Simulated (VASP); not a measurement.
```xyz
3
Lattice="0.0000 2.4408 2.4408 2.4408 0.0000 2.4408 2.4408 2.4408 0.0000" Properties=species:S:1:pos:R:3 pbc="T T T"
Hf     0.0000     0.0000     0.0000
O      1.2204     1.2204     1.2204
O      3.6611     3.6611     3.6611
```

The numbers are results of LDA (Ceperley-Alder, Perdew-Zunger), VASP's LDA PAW potentials (set 64) (plane waves; VASP), not measurements. Numerical set-up: 620 eV cut-off, 8×8×8 Γ-centred mesh, Gaussian smearing of 0.050 eV, potentials Hf_pv O.

Energy and stress use the plane-wave basis of the starting cell. That cell is already compressed: its pressure at this level is about 20 GPa.

Task: The ions, cell shape and volume at an external pressure of 30.0 GPa are relaxed. What does this cell relax into?

Result: 
```xyz
3
Lattice="0.0000 2.4201 2.4201 2.4201 0.0000 2.4201 2.4201 2.4201 0.0000" Properties=species:S:1:pos:R:3 pbc="T T T"
Hf     0.0000     0.0000     0.0000
O      1.2101     1.2101     1.2101
O      3.6302     3.6302     3.6302
```
Space group Fm-3m (225), at a tolerance of 0.03 Å.

Task: How do energy and volume change from the first to the last step?

Result: The energy (σ→0) changes by +37.5 meV/atom and the volume by -2.5 %, in 3 ionic steps.

The compound is HfO2 in the fluorite structure, the high-temperature cubic form, which is unstable at 0 K; at ambient pressure the monoclinic form is the stable one. This run relaxes it under an external pressure of 30 GPa. Symmetry was kept, so distortions that lower it aren't found.
